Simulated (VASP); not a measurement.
Method: PBEsol GGA, VASP's PBE PAW potentials (set 64) (plane waves; VASP).

The input files of a VASP run:

File POSCAR:
```
CsGeBr3
1
    5.5333300000     0.0000000000     0.0000000000
    0.0000000000     5.5333300000     0.0000000000
    0.0000000000     0.0000000000     5.5333300000
Cs Ge Br
1 1 3
Direct
  0.0017700000   0.0033470000  -0.0011340000
  0.5037570000   0.4800960000   0.5108660000
  0.5130590000   0.5214850000  -0.0020520000
  0.0045020000   0.5103110000   0.4919650000
  0.4769130000  -0.0152380000   0.5003550000
```

INCAR:
```
# general
SYSTEM   =  CsGeBr3
PREC     =  Accurate
ENCUT    =  300
LREAL    =  .False.
LASPH    =  .True.

# electronic loop
EDIFF    =  1E-6
NELM     =  100
ALGO     =  Normal
LMAXMIX  =  4

# smearing
ISMEAR   =  -1
SIGMA    =  0.01

# functional
GGA      =  PS

# ions
ISIF     =  2

# output
LWAVE    =  .False.
LCHARG   =  .False.
```

KPOINTS:
```
K-points
0
gamma
3 3 3
0 0 0
```

POTCAR, in this order: Cs_sv Ge_d Br (PBE.64 set). Program: vasp_std.

The resulting files:

**OSZICAR**
```
       N       E                     dE             d eps       ncg     rms          rms(c)
DAV:   1     0.340699747235E+03    0.34070E+03   -0.15096E+04   774   0.158E+03
DAV:   2     0.292473162394E+02   -0.31145E+03   -0.30421E+03   868   0.383E+02
DAV:   3    -0.158938733528E+02   -0.45141E+02   -0.44433E+02   892   0.131E+02
DAV:   4    -0.174795272711E+02   -0.15857E+01   -0.15830E+01   868   0.290E+01
DAV:   5    -0.175101596038E+02   -0.30632E-01   -0.30619E-01   960   0.383E+00    0.557E+00
DAV:   6    -0.171751833054E+02    0.33498E+00   -0.70388E-01   960   0.539E+00    0.326E+00
DAV:   7    -0.171517737986E+02    0.23410E-01   -0.26183E-01   904   0.247E+00    0.104E+00
DAV:   8    -0.171544719316E+02   -0.26981E-02   -0.40182E-02   894   0.161E+00    0.122E-01
DAV:   9    -0.171543920244E+02    0.79907E-04   -0.29216E-03   960   0.494E-01    0.632E-02
DAV:  10    -0.171546182423E+02   -0.22622E-03   -0.47104E-04   862   0.134E-01    0.365E-02
DAV:  11    -0.171546348056E+02   -0.16563E-04   -0.98549E-05   952   0.900E-02    0.581E-03
DAV:  12    -0.171546369942E+02   -0.21887E-05   -0.14530E-05   848   0.290E-02    0.552E-03
DAV:  13    -0.171546373585E+02   -0.36421E-06   -0.93837E-07   496   0.582E-03
   1 F= -.17154637E+02 E0= -.17154637E+02  d E =-.398727E-13
```

OUTCAR:
```
------------------------ aborting loop because EDIFF is reached ----------------------------------------
  FORCE on cell =-STRESS in cart. coord.  units (eV):
  Direction    XX          YY          ZZ          XY          YZ          ZX
  --------------------------------------------------------------------------------------
  Total       -1.4884742     -1.5396897     -1.4268072      0.0178254     -0.0835941     -0.0075621
  in kB      -14.0764191    -14.5607611    -13.4932377      0.1685737     -0.7905449     -0.0715147
  external PRESSURE =     -14.0434727 kB  Pullay stress =       0.0000000 kB
  volume of cell :      169.42
      direct lattice vectors                 reciprocal lattice vectors
     5.533330000  0.000000000  0.000000000     0.180723000  0.000000000  0.000000000
     0.000000000  5.533330000  0.000000000     0.000000000  0.180723000  0.000000000
     0.000000000  0.000000000  5.533330000     0.000000000  0.000000000  0.180723000
 POSITION                                       TOTAL-FORCE (eV/Angst)
 -----------------------------------------------------------------------------------
      0.00979      0.01852      5.52706        -0.009062      0.005634      0.001073
      2.78745      2.65653      2.82679        -0.040495      0.147655     -0.018330
      2.83892      2.88555      5.52198        -0.043816     -0.228352     -0.059814
      0.02491      2.82372      2.72220        -0.071591     -0.169868      0.063529
      2.63892      5.44901      2.76863         0.164964      0.244931      0.013543
 -----------------------------------------------------------------------------------
    total drift:                               -0.001504      0.002447      0.002578
  FREE ENERGIE OF THE ION-ELECTRON SYSTEM (eV)
  ---------------------------------------------------
  free  energy   TOTEN  =       -17.1546373585 eV

  energy  without entropy=      -17.1546373585  energy(sigma->0) =      -17.15463736
```
(Selected blocks of OUTCAR.)

At this cut-off the stress carries a Pulay error, which pulls relaxed volumes low.

The structure comes from a computed database's CsGeBr3 entry; how it stands against other phases isn't given here. The cell was not relaxed at this level, atoms are displaced from their ideal sites.
